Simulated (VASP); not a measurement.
Calculation: exact exchange on PBE orbitals, VASP's PBE PAW potentials (set 64) (plane waves; VASP).

VASP ran on this input.

File POSCAR:
```
LiH
1.0
  0.0000000000   1.9840810000   1.9840810000
  1.9840810000   0.0000000000   1.9840810000
  1.9840810000   1.9840810000   0.0000000000
Li H
1 1
Direct
  0.0000000000   0.0000000000   0.0000000000
  0.5000000000   0.5000000000   0.5000000000
```

KPOINTS:
```
Automatic
0
G
4 4 4
```

INCAR:
```
SYSTEM = LiH
PREC = Normal
ENCUT = 500
EDIFF = 1E-8
NELM = 1
ALGO = Eigenval
LREAL = .FALSE.
LASPH = .TRUE.
ISMEAR = 0
SIGMA = 0.01
GGA = PE
LWAVE = .FALSE.
LCHARG = .FALSE.
AEXX = 1.0
ALDAC = 0.0
AGGAC = 0.0
LHFCALC = .TRUE.
PRECFOCK = Normal
ISYM = 3
```

POTCAR, in this order: Li_sv_GW H_GW (PBE.64 set). Program: vasp_std. Read from the step before: WAVECAR.

Output

OSZICAR:
```
       N       E                     dE             d eps       ncg     rms          rms(c)
EIG:   1    -0.112861134658E+02   -0.11286E+02    0.00000E+00     0   0.000E+00
   1 F= -.11286113E+02 E0= -.11286113E+02  d E =-.331378E-56
```

OUTCAR:
```
------------------------ aborting loop because EDIFF is reached ----------------------------------------
  volume of cell :       15.62
      direct lattice vectors                 reciprocal lattice vectors
     0.000000000  1.984081000  1.984081000    -0.252005840  0.252005840  0.252005840
     1.984081000  0.000000000  1.984081000     0.252005840 -0.252005840  0.252005840
     1.984081000  1.984081000  0.000000000     0.252005840  0.252005840 -0.252005840
  FREE ENERGIE OF THE ION-ELECTRON SYSTEM (eV)
  ---------------------------------------------------
  free  energy   TOTEN  =       -11.2861134658 eV

  energy  without entropy=      -11.2861134658  energy(sigma->0) =      -11.28611347

  exchange ACFDT corr.  =         0.00000000  see jH, gK, PRB 81, 115126
```
(Selected blocks of OUTCAR.)

The energy holds exact exchange on fixed PBE orbitals and no correlation energy.

The compound is LiH in the rock salt structure. This cell is one point of a volume scan, at 0.92 of the reference volume. The k-mesh is coarse (spacing up to 0.69 per Å, 2π included), so the numbers may not be converged in it.
